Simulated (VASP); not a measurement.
These are PBEsol GGA, VASP's PBE PAW potentials (set 64) (plane waves; VASP) values and carry that method's errors.

VASP ran on this input.

File KPOINTS:
```
Automatic mesh
0
Gamma
4 5 2
0 0 0
```

INCAR:
```
# general
SYSTEM =ZrS3
PREC   =Accurate
ENCUT  =300   # plane-wave cut-off (eV)
LREAL  =.FALSE.
LASPH  =.TRUE.

# electronic loop
EDIFF  =1E-6   # SCF stop (eV)
NELM   =100
ALGO   =Normal   # blocked Davidson
LMAXMIX=4

# smearing
ISMEAR =0   # Gaussian
SIGMA  =0.01

# functional
GGA    =PS

# ions
ISIF   =2   # forces and stress, cell fixed

# output
LWAVE  =.FALSE.
LCHARG =.FALSE.
```

### POSCAR
```
ZrS3
1
    5.2634070000     0.0000000000     0.0000000000
    0.0000000000     3.7115070000     0.0000000000
   -1.2077010000     0.0000000000     9.2703990000
Zr S
2 6
Direct
  0.2847600000   0.7500000000   0.6517900000
  0.7152400000   0.2500000000   0.3482100000
  0.8742600000   0.7500000000   0.1759100000
  0.1257400000   0.2500000000   0.8240900000
  0.2378600000   0.2500000000   0.4472100000
  0.7621400000   0.7500000000   0.5527900000
  0.5233800000   0.2500000000   0.8238100000
  0.4766200000   0.7500000000   0.1761900000
```

POTCAR, in this order: Zr_sv S (PBE.64 set). Program: vasp_std.

At this cut-off the stress carries a Pulay error, which pulls relaxed volumes low.

Q: Estimate the energy per atom (σ→0), pressure, largest force.

A: 
| Property | Value |
|---|---|
| energy per atom (σ→0) | -6.809 eV/atom |
| pressure | -6.58 GPa |
| largest force | 0.660 eV/Å |

OSZICAR:
```
...
DAV:   9    -0.544705406787E+02    0.31935E-02   -0.18634E-02  1824   0.644E-01    0.721E-01
DAV:  10    -0.544706104924E+02   -0.69814E-04   -0.69259E-03  1680   0.379E-01    0.314E-01
DAV:  11    -0.544704969336E+02    0.11356E-03   -0.88713E-04  1696   0.129E-01    0.757E-02
DAV:  12    -0.544705493455E+02   -0.52412E-04   -0.12482E-04  1540   0.524E-02    0.415E-02
DAV:  13    -0.544705611400E+02   -0.11795E-04   -0.17107E-05  1696   0.163E-02    0.152E-02
DAV:  14    -0.544705639994E+02   -0.28593E-05   -0.11563E-05  1544   0.149E-02    0.468E-03
DAV:  15    -0.544705640101E+02   -0.10784E-07   -0.76833E-07   864   0.447E-03
   1 F= -.54470564E+02 E0= -.54470564E+02  d E =-.240254E-93
```

The structure is a computed database's ZrS3 entry with its cell scaled to a stretched volume, hence much of the negative pressure and the large forces; how it stands against other phases isn't given here. The cell was not relaxed at this level. The run is one of a series of settings (GGA = PS, POTCAR Zr_sv S (PBE.64 set) against the base run), some of them coarse on purpose.
